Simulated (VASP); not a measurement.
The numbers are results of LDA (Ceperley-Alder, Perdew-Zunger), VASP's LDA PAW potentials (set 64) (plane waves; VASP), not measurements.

A VASP calculation is set up with these files.

File POSCAR:
```
SbSI
1
    8.2987368263     0.0000000000     0.0000000000
    0.0000000000     4.0060304629     0.0000000000
    0.0000000000     0.0000000000    10.0827374277
Sb S I
4 4 4
Direct
  0.6240924271   0.7500000000   0.3746622871
  0.3759075729   0.2500000000   0.6253377129
  0.8759075729   0.2500000000   0.8746622871
  0.1240924271   0.7500000000   0.1253377129
  0.8396673906   0.7500000000   0.0455410041
  0.1603326094   0.2500000000   0.9544589959
  0.6603326094   0.2500000000   0.5455410041
  0.3396673906   0.7500000000   0.4544589959
  0.0194415759   0.7500000000   0.6727424664
  0.9805584241   0.2500000000   0.3272575336
  0.4805584241   0.2500000000   0.1727424664
  0.5194415759   0.7500000000   0.8272575336
```

File KPOINTS:
```
Regular mesh
0
Gamma
 3 5 2
0 0 0
```

**INCAR**
```
# general
SYSTEM   =  SbSI
PREC     =  Accurate
ENCUT    =  400   # plane-wave cut-off (eV)
LREAL    =  .False.   # projection in real space or not
LASPH    =  .True.

# electronic loop
EDIFF    =  1E-6   # SCF stop (eV)
NELM     =  100   # most electronic steps
ALGO     =  Normal   # blocked Davidson
LMAXMIX  =  4   # l cut-off of mixed one-centre charges

# smearing
ISMEAR   =  0   # Gaussian
SIGMA    =  0.05

# ions
IBRION   =  2
NSW      =  60
ISIF     =  3
EDIFFG   =  -0.02   # ionic stop

# output
LWAVE    =  .False.
LCHARG   =  .False.
```

POTCAR, in this order: Sb S I (LDA.64 set). Program: vasp_std.

Output

OSZICAR:
```
...
DAV:   1    -0.500837939127E+02    0.44682E-03   -0.54782E-01  1032   0.254E+00    0.429E-01
DAV:   2    -0.500859473292E+02   -0.21534E-02   -0.35557E-02  1150   0.734E-01    0.150E-01
DAV:   3    -0.500855144892E+02    0.43284E-03   -0.86883E-04  1319   0.132E-01    0.114E-01
DAV:   4    -0.500852843684E+02    0.23012E-03   -0.51171E-04  1117   0.827E-02    0.543E-02
DAV:   5    -0.500852720622E+02    0.12306E-04   -0.10289E-04  1312   0.384E-02    0.303E-02
DAV:   6    -0.500852707534E+02    0.13088E-05   -0.96788E-06  1178   0.110E-02    0.169E-02
DAV:   7    -0.500852705123E+02    0.24112E-06   -0.43067E-06  1028   0.809E-03
   5 F= -.50085271E+02 E0= -.50085271E+02  d E =-.188765E-02
       N       E                     dE             d eps       ncg     rms          rms(c)
DAV:   1    -0.500858820787E+02   -0.61133E-03   -0.24886E-02  1050   0.536E-01    0.103E-01
DAV:   2    -0.500858107531E+02    0.71326E-04   -0.14600E-03  1230   0.148E-01    0.487E-02
DAV:   3    -0.500857587127E+02    0.52040E-04   -0.81230E-05  1230   0.338E-02    0.285E-02
DAV:   4    -0.500857410796E+02    0.17633E-04   -0.26713E-05  1206   0.180E-02    0.150E-02
DAV:   5    -0.500857385785E+02    0.25010E-05   -0.55724E-06  1164   0.841E-03    0.829E-03
DAV:   6    -0.500857383087E+02    0.26987E-06   -0.65319E-07   588   0.318E-03
   6 F= -.50085738E+02 E0= -.50085738E+02  d E =-.467796E-03
       N       E                     dE             d eps       ncg     rms          rms(c)
DAV:   1    -0.500878729041E+02   -0.21343E-02   -0.22500E-01  1035   0.161E+00    0.309E-01
DAV:   2    -0.500872446699E+02    0.62823E-03   -0.13240E-02  1227   0.445E-01    0.145E-01
DAV:   3    -0.500867789890E+02    0.46568E-03   -0.72363E-04  1241   0.101E-01    0.856E-02
DAV:   4    -0.500866195796E+02    0.15941E-03   -0.23788E-04  1212   0.539E-02    0.455E-02
DAV:   5    -0.500865963878E+02    0.23192E-04   -0.52300E-05  1279   0.254E-02    0.250E-02
DAV:   6    -0.500865940950E+02    0.22928E-05   -0.61709E-06  1204   0.896E-03    0.109E-02
DAV:   7    -0.500865939551E+02    0.13988E-06   -0.48339E-07   631   0.337E-03
   7 F= -.50086594E+02 E0= -.50086594E+02  d E =-.132344E-02
       N       E                     dE             d eps       ncg     rms          rms(c)
DAV:   1    -0.500909325567E+02   -0.43385E-02   -0.90226E-01  1032   0.323E+00    0.627E-01
DAV:   2    -0.500884049209E+02    0.25276E-02   -0.53259E-02  1227   0.892E-01    0.291E-01
DAV:   3    -0.500865403254E+02    0.18646E-02   -0.29086E-03  1247   0.203E-01    0.171E-01
DAV:   4    -0.500859090816E+02    0.63124E-03   -0.95008E-04  1217   0.108E-01    0.914E-02
DAV:   5    -0.500858183777E+02    0.90704E-04   -0.20091E-04  1274   0.501E-02    0.497E-02
DAV:   6    -0.500858084029E+02    0.99748E-05   -0.25970E-05  1359   0.181E-02    0.216E-02
DAV:   7    -0.500858078660E+02    0.53693E-06   -0.17599E-06   773   0.619E-03
   8 F= -.50085808E+02 E0= -.50085808E+02  d E =-.537354E-03
       N       E                     dE             d eps       ncg     rms          rms(c)
DAV:   1    -0.500893718166E+02   -0.35634E-02   -0.46883E-01  1032   0.233E+00    0.437E-01
DAV:   2    -0.500880910502E+02    0.12808E-02   -0.27580E-02  1224   0.644E-01    0.215E-01
DAV:   3    -0.500871159759E+02    0.97507E-03   -0.14918E-03  1252   0.146E-01    0.127E-01
DAV:   4    -0.500867696627E+02    0.34631E-03   -0.50117E-04  1189   0.781E-02    0.653E-02
DAV:   5    -0.500867180029E+02    0.51660E-04   -0.11976E-04  1282   0.381E-02    0.367E-02
DAV:   6    -0.500867139007E+02    0.41021E-05   -0.12024E-05  1351   0.127E-02    0.167E-02
DAV:   7    -0.500867135889E+02    0.31185E-06   -0.10161E-06   717   0.468E-03
   9 F= -.50086714E+02 E0= -.50086714E+02  d E =-.144308E-02
       N       E                     dE             d eps       ncg     rms          rms(c)
DAV:   1    -0.500870495918E+02   -0.33569E-03   -0.22774E-02  1038   0.504E-01    0.581E-02
DAV:   2    -0.500871502443E+02   -0.10065E-03   -0.12523E-03  1107   0.131E-01    0.231E-02
DAV:   3    -0.500871467848E+02    0.34595E-05   -0.28917E-05  1357   0.226E-02    0.171E-02
DAV:   4    -0.500871434470E+02    0.33378E-05   -0.64880E-06  1138   0.982E-03    0.794E-03
DAV:   5    -0.500871432275E+02    0.21948E-06   -0.17028E-06   610   0.506E-03
  10 F= -.50087143E+02 E0= -.50087143E+02  d E =-.429639E-03
       N       E                     dE             d eps       ncg     rms          rms(c)
DAV:   1    -0.500873256795E+02   -0.18223E-03   -0.20464E-01  1032   0.151E+00    0.172E-01
DAV:   2    -0.500882258241E+02   -0.90014E-03   -0.11236E-02  1101   0.393E-01    0.692E-02
DAV:   3    -0.500881958025E+02    0.30022E-04   -0.26326E-04  1381   0.680E-02    0.507E-02
DAV:   4    -0.500881666501E+02    0.29152E-04   -0.54787E-05  1157   0.285E-02    0.241E-02
DAV:   5    -0.500881645071E+02    0.21430E-05   -0.18221E-05  1255   0.151E-02    0.849E-03
DAV:   6    -0.500881643997E+02    0.10744E-06   -0.79197E-07   619   0.359E-03
  11 F= -.50088164E+02 E0= -.50088164E+02  d E =-.145081E-02
       N       E                     dE             d eps       ncg     rms          rms(c)
DAV:   1    -0.500856645415E+02    0.25000E-02   -0.81865E-01  1032   0.302E+00    0.343E-01
DAV:   2    -0.500892842546E+02   -0.36197E-02   -0.45099E-02  1112   0.786E-01    0.139E-01
DAV:   3    -0.500891600349E+02    0.12422E-03   -0.10291E-03  1381   0.135E-01    0.103E-01
DAV:   4    -0.500890428512E+02    0.11718E-03   -0.22283E-04  1163   0.575E-02    0.487E-02
DAV:   5    -0.500890345698E+02    0.82814E-05   -0.73009E-05  1271   0.303E-02    0.167E-02
DAV:   6    -0.500890341823E+02    0.38751E-06   -0.34757E-06  1010   0.706E-03
  12 F= -.50089034E+02 E0= -.50089034E+02  d E =-.232059E-02
       N       E                     dE             d eps       ncg     rms          rms(c)
DAV:   1    -0.500893735478E+02   -0.33898E-03   -0.70344E-02  1032   0.929E-01    0.132E-01
DAV:   2    -0.500896533404E+02   -0.27979E-03   -0.44906E-03  1230   0.263E-01    0.546E-02
DAV:   3    -0.500896160484E+02    0.37292E-04   -0.11329E-04  1343   0.455E-02    0.388E-02
DAV:   4    -0.500895916289E+02    0.24420E-04   -0.36856E-05  1292   0.231E-02    0.174E-02
DAV:   5    -0.500895889317E+02    0.26971E-05   -0.11337E-05  1236   0.124E-02    0.616E-03
DAV:   6    -0.500895887343E+02    0.19741E-06   -0.49430E-07   643   0.310E-03
  13 F= -.50089589E+02 E0= -.50089589E+02  d E =-.554552E-03
       N       E                     dE             d eps       ncg     rms          rms(c)
DAV:   1    -0.500891764619E+02    0.41247E-03   -0.28443E-01  1032   0.187E+00    0.267E-01
DAV:   2    -0.500903014225E+02   -0.11250E-02   -0.18026E-02  1225   0.527E-01    0.110E-01
DAV:   3    -0.500901520130E+02    0.14941E-03   -0.46320E-04  1346   0.917E-02    0.776E-02
DAV:   4    -0.500900524624E+02    0.99551E-04   -0.15264E-04  1290   0.471E-02    0.345E-02
DAV:   5    -0.500900423380E+02    0.10124E-04   -0.45359E-05  1292   0.248E-02    0.123E-02
DAV:   6    -0.500900415193E+02    0.81876E-06   -0.19968E-06   817   0.612E-03
  14 F= -.50090042E+02 E0= -.50090042E+02  d E =-.100734E-02
       N       E                     dE             d eps       ncg     rms          rms(c)
DAV:   1    -0.500904607440E+02   -0.41841E-03   -0.84502E-02  1038   0.104E+00    0.196E-01
DAV:   2    -0.500905028856E+02   -0.42142E-04   -0.64862E-03  1255   0.315E-01    0.957E-02
DAV:   3    -0.500904107415E+02    0.92144E-04   -0.25238E-04  1263   0.650E-02    0.614E-02
DAV:   4    -0.500903629115E+02    0.47830E-04   -0.74991E-05  1252   0.311E-02    0.254E-02
DAV:   5    -0.500903563879E+02    0.65235E-05   -0.17605E-05  1191   0.154E-02    0.156E-02
DAV:   6    -0.500903556224E+02    0.76550E-06   -0.20374E-06   693   0.579E-03
  15 F= -.50090356E+02 E0= -.50090356E+02  d E =-.314103E-03
```

File OUTCAR:
```
------------------------ aborting loop because EDIFF is reached ----------------------------------------
  FORCE on cell =-STRESS in cart. coord.  units (eV):
  Direction    XX          YY          ZZ          XY          YZ          ZX
  --------------------------------------------------------------------------------------
  Total       -0.0853491      0.0523844     -0.0470757     -0.0000000      0.0000000      0.0000000
  in kB       -0.4126474      0.2532689     -0.2276024     -0.0000000      0.0000000      0.0000000
  external PRESSURE =      -0.1289936 kB  Pullay stress =       0.0000000 kB
  volume of cell :      331.38
      direct lattice vectors                 reciprocal lattice vectors
     8.291711537  0.000000000  0.000000000     0.120602362 -0.000000000  0.000000000
     0.000000000  4.009948343  0.000000000    -0.000000000  0.249379771  0.000000000
     0.000000000  0.000000000  9.966610858     0.000000000  0.000000000  0.100335010
  FREE ENERGIE OF THE ION-ELECTRON SYSTEM (eV)
  ---------------------------------------------------
  free  energy   TOTEN  =       -50.0903556224 eV

  energy  without entropy=      -50.0903556224  energy(sigma->0) =      -50.09035562

 reached required accuracy - stopping structural energy minimisation
```
(Selected blocks of OUTCAR.)

File CONTCAR:
```
SbSI
   1.00000000000000
     8.2917115373545229    0.0000000000000001    0.0000000000000000
     0.0000000000000000    4.0099483434459291    0.0000000000000000
     0.0000000000000000    0.0000000000000000    9.9666108578482788
  Sb              S               I
     4     4     4
Direct
     0.6271522472028110    0.7500000000000000    0.3748578972509102
     0.3728477527971893    0.2500000000000000    0.6251421027490898
     0.8728477527971890    0.2500000000000000    0.8748578972509102
     0.1271522472028107    0.7500000000000000    0.1251421027490899
     0.8405679665627367    0.7500000000000000    0.0480349990248069
     0.1594320334372634    0.2500000000000000    0.9519650009751931
     0.6594320334372633    0.2500000000000000    0.5480349990248069
     0.3405679665627367    0.7500000000000000    0.4519650009751932
     0.0133298436539185    0.7500000000000000    0.6697120016541581
     0.9866701563460816    0.2500000000000000    0.3302879983458418
     0.4866701563460815    0.2500000000000000    0.1697120016541581
     0.5133298436539184    0.7500000000000000    0.8302879983458419
```

The structure comes from a computed database's SbSI entry (Pnma), a phase known from measurement. This run relaxes it. Symmetry was kept, so distortions that lower it aren't found. The start is the result of an earlier pass.
